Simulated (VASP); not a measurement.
Method: PBE GGA, VASP's PBE PAW potentials (set 64) (plane waves; VASP).

A VASP calculation is set up with these files.

File KPOINTS:
```
Regular mesh
0
Gamma
 7 7 3
```

INCAR:
```
SYSTEM = Cl
PREC = Accurate
ENCUT = 300
EDIFF = 1E-6
NELM = 100
ALGO = Normal
LREAL = .FALSE.
LASPH = .TRUE.
ISMEAR = -1
SIGMA = 0.02
GGA = PE
LWAVE = .FALSE.
LCHARG = .FALSE.
ISIF = 2
```

File POSCAR:
```
Cl
1
    2.2400000000    -3.1200000000     0.0000000000
    2.2400000000     3.1200000000     0.0000000000
    0.0000000000     0.0000000000     8.2600000000
Cl
4
Direct
  0.8773140000   0.8801580000   0.8994340000
  0.6204770000   0.6178910000   0.3977180000
  0.3814560000   0.3781970000   0.6028440000
  0.1207540000   0.1237550000   0.1000040000
```

POTCAR, in this order: Cl (PBE.64 set). Program: vasp_std.

Output

OSZICAR:
```
       N       E                     dE             d eps       ncg     rms          rms(c)
DAV:   1     0.154886747689E+03    0.15489E+03   -0.92700E+03  2664   0.852E+02
DAV:   2     0.180114064069E+01   -0.15309E+03   -0.15065E+03  3910   0.203E+02
DAV:   3    -0.765204976609E+01   -0.94532E+01   -0.94305E+01  3106   0.620E+01
DAV:   4    -0.776518228173E+01   -0.11313E+00   -0.11307E+00  3418   0.789E+00
DAV:   5    -0.776659449604E+01   -0.14122E-02   -0.14121E-02  3096   0.867E-01    0.164E+01
DAV:   6    -0.741725847744E+01    0.34934E+00   -0.24997E-01  2918   0.334E+00    0.108E+01
DAV:   7    -0.731071835971E+01    0.10654E+00   -0.55350E-01  2886   0.483E+00    0.886E-01
DAV:   8    -0.729789969697E+01    0.12819E-01   -0.68536E-02  2806   0.186E+00    0.407E-01
DAV:   9    -0.729807615675E+01   -0.17646E-03   -0.17343E-03  3444   0.285E-01    0.841E-02
DAV:  10    -0.729820203765E+01   -0.12588E-03   -0.17303E-04  3368   0.937E-02    0.587E-02
DAV:  11    -0.729820903039E+01   -0.69927E-05   -0.42846E-05  2912   0.431E-02    0.871E-03
DAV:  12    -0.729821122866E+01   -0.21983E-05   -0.52023E-06  3184   0.161E-02    0.438E-03
DAV:  13    -0.729821189460E+01   -0.66594E-06   -0.64526E-07  1626   0.631E-03
   1 F= -.72982119E+01 E0= -.72982119E+01  d E =-.366853E-11
```

### OUTCAR
```
------------------------ aborting loop because EDIFF is reached ----------------------------------------
  FORCE on cell =-STRESS in cart. coord.  units (eV):
  Direction    XX          YY          ZZ          XY          YZ          ZX
  --------------------------------------------------------------------------------------
  Total        0.2744996      0.5270487      0.5460730     -0.0000652      0.0006523      0.3562595
  in kB        3.8092516      7.3138947      7.5778961     -0.0009045      0.0090515      4.9438400
  external PRESSURE =       6.2336808 kB  Pullay stress =       0.0000000 kB
  volume of cell :      115.45
      direct lattice vectors                 reciprocal lattice vectors
     2.240000000 -3.120000000  0.000000000     0.223214286 -0.160256410  0.000000000
     2.240000000  3.120000000  0.000000000     0.223214286  0.160256410  0.000000000
     0.000000000  0.000000000  8.260000000     0.000000000  0.000000000  0.121065375
 POSITION                                       TOTAL-FORCE (eV/Angst)
 -----------------------------------------------------------------------------------
      3.93674      0.00887      7.42932        -0.181381     -0.002042     -0.392199
      2.77394     -0.00807      3.28515        -0.001534      0.000996     -0.049212
      1.70162     -0.01017      4.97949         0.001195      0.002919      0.046562
      0.54770      0.00936      0.82603         0.181721     -0.001874      0.394849
 -----------------------------------------------------------------------------------
    total drift:                                0.000016     -0.000108     -0.000065
  FREE ENERGIE OF THE ION-ELECTRON SYSTEM (eV)
  ---------------------------------------------------
  free  energy   TOTEN  =        -7.2982118946 eV

  energy  without entropy=       -7.2982118946  energy(sigma->0) =       -7.29821189
```
(Selected blocks of OUTCAR.)

**OUTCAR**
```
 val. band max:       -0.5460605887   @ k =   0.0000   0.0000   0.0000

 cond. band min:       2.0608594248   @ k =   0.0000   0.0000   0.0000


 Fermi energy:        -0.0662817595

 k-point     1 :       0.0000    0.0000    0.0000
  band No.  band energies     occupation
      1     -17.3326      2.00000
      2     -17.0731      2.00000
      3     -13.1658      2.00000
      4     -12.5932      2.00000
      5      -5.9739      2.00000
      6      -5.0684      2.00000
      7      -3.2413      2.00000
      8      -3.1366      2.00000
      9      -2.8404      2.00000
     10      -2.7493      2.00000
     11      -1.2067      2.00000
     12      -0.8402      2.00000
     13      -0.6401      2.00000
     14      -0.5461      2.00000
     15       2.0609      0.00000
     16       2.7622      0.00000
     17       6.3370      0.00000
     18       6.8160      0.00000

 k-point     2 :       0.1429   -0.0000    0.0000
  band No.  band energies     occupation
      1     -17.3003      2.00000
      2     -17.0545      2.00000
      3     -13.1366      2.00000
      4     -12.6228      2.00000
      5      -5.9604      2.00000
      6      -5.1188      2.00000
      7      -3.3972      2.00000
      8      -3.2984      2.00000
      9      -2.9542      2.00000
     10      -2.8619      2.00000
     11      -1.0899      2.00000
     12      -0.7919      2.00000
     13      -0.6850      2.00000
     14      -0.5955      2.00000
     15       2.0801      0.00000
     16       2.7294      0.00000
     17       6.7287      0.00000
     18       7.0957      0.00000

 k-point     3 :      -0.0000    0.1429    0.0000
  band No.  band energies     occupation
      1     -17.3003      2.00000
      2     -17.0544      2.00000
      3     -13.1367      2.00000
      4     -12.6229      2.00000
      5      -5.9605      2.00000
      6      -5.1189      2.00000
      7      -3.3971      2.00000
      8      -3.2984      2.00000
      9      -2.9544      2.00000
...
```

At this cut-off the stress carries a Pulay error, which pulls relaxed volumes low.

The structure is a typed Cl crystal. The cell was not relaxed at this level, atoms are displaced from their ideal sites.
